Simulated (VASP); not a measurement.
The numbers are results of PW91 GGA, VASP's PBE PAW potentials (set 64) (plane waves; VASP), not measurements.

VASP input:

### INCAR
```
# general
SYSTEM  = HfC
PREC    = Accurate
ENCUT   = 520
LREAL   = .FALSE.
LASPH   = .TRUE.
ICHARG  = 11

# electronic loop
EDIFF   = 1E-7
NELM    = 100
ALGO    = Normal
LMAXMIX = 6

# smearing
ISMEAR  = 0
SIGMA   = 0.05

# functional
GGA     = 91

# output
LWAVE   = .FALSE.
LCHARG  = .FALSE.
LORBIT  = 11
```

File POSCAR:
```
HfC
4.651720
  0.0000000000   0.5000000056   0.5000000056
  0.5000000056   0.0000000000   0.5000000056
  0.5000000056   0.5000000056   0.0000000000
Hf C
1 1
Cart
  0.0000000000   0.0000000000   0.0000000000
  0.5000000056   0.5000000056   0.5000000056
```

File KPOINTS:
```
k-points along high-symmetry lines
15
Line-mode
Reciprocal
  0.000000   0.000000   0.000000 ! GAMMA
  0.500000   0.000000   0.500000 ! X

  0.500000   0.000000   0.500000 ! X
  0.625000   0.250000   0.625000 ! U

  0.375000   0.375000   0.750000 ! K
  0.000000   0.000000   0.000000 ! GAMMA

  0.000000   0.000000   0.000000 ! GAMMA
  0.500000   0.500000   0.500000 ! L

  0.500000   0.500000   0.500000 ! L
  0.500000   0.250000   0.750000 ! W

  0.500000   0.250000   0.750000 ! W
  0.500000   0.000000   0.500000 ! X
```

POTCAR, in this order: Hf_pv C (PBE.64 set). Program: vasp_std. Read from the step before: CHGCAR.

The run wrote:

OSZICAR:
```
       N       E                     dE             d eps       ncg     rms          rms(c)
DAV:   1     0.253169077949E+02    0.25317E+02   -0.78610E+03  1980   0.121E+03
DAV:   2    -0.164725916867E+02   -0.41789E+02   -0.39374E+02  2543   0.210E+02
DAV:   3    -0.180388169415E+02   -0.15662E+01   -0.14972E+01  2577   0.294E+01
DAV:   4    -0.180601960408E+02   -0.21379E-01   -0.21308E-01  2459   0.337E+00
DAV:   5    -0.180605692460E+02   -0.37321E-03   -0.37304E-03  2585   0.332E-01
DAV:   6    -0.180605799543E+02   -0.10708E-04   -0.10709E-04  2574   0.410E-02
DAV:   7    -0.180605802553E+02   -0.30095E-06   -0.30101E-06  2567   0.556E-03
DAV:   8    -0.180605802669E+02   -0.11563E-07   -0.11463E-07  1875   0.895E-04
   1 F= -.18060580E+02 E0= -.18060180E+02  d E =-.801465E-03
```

### OUTCAR
```
 val. band max:        6.2380991826   @ k =   0.5625   0.1250   0.5625

 cond. band min:       6.2952685677   @ k =   0.0714   0.0714   0.0714



 k-point     1 :       0.0000    0.0000    0.0000
  band No.  band energies     occupation
      1     -23.5354      2.00000
      2     -23.5354      2.00000
      3     -23.5354      2.00000
      4      -6.3412      2.00000
      5       6.9176      0.00000
      6       6.9176      0.00000
      7       6.9176      0.00000
      8       7.2956      0.00000
      9       7.2956      0.00000
     10       7.2956      0.00000
     11       9.2898      0.00000

 k-point     2 :       0.0357    0.0000    0.0357
  band No.  band energies     occupation
      1     -23.5440      2.00000
      2     -23.5383      2.00000
      3     -23.5383      2.00000
      4      -6.2983      2.00000
      5       6.5040      0.00000
      6       6.6446      0.00000
      7       6.6446      0.00000
      8       7.2327      0.00000
      9       7.6305      0.00000
     10       7.6305      0.00000
     11       9.3095      0.00000

 k-point     3 :       0.0714    0.0000    0.0714
  band No.  band energies     occupation
      1     -23.5693      2.00000
      2     -23.5471      2.00000
      3     -23.5471      2.00000
      4      -6.1722      2.00000
      5       5.6851      2.00000
      6       6.3041      0.13682
      7       6.3042      0.13679
      8       7.0545      0.00000
      9       8.1544      0.00000
     10       8.1544      0.00000
     11       9.3680      0.00000

 k-point     4 :       0.1071    0.0000    0.1071
  band No.  band energies     occupation
      1     -23.6095      2.00000
      2     -23.5611      2.00000
      3     -23.5611      2.00000
      4      -5.9715      2.00000
      5       4.8131      2.00000
      6       6.0191      2.00000
      7       6.0191      2.00000
      8       6.7872      0.00000
      9       8.7369      0.00000
     10       8.7369      0.00000
...
```

The density is held fixed in this step, so its total energy and stress have no physical meaning. Unless said otherwise, spin-orbit coupling is left out, though it shifts the bands of the heavy elements here.

The compound is HfC in the rock salt structure. It was relaxed first. It is a metal here: band 5 is empty at Γ and filled a few k-points on. The "val. band max" and "cond. band min" in the log are only the sampled levels just below and above the Fermi level, not the edges of a gap.
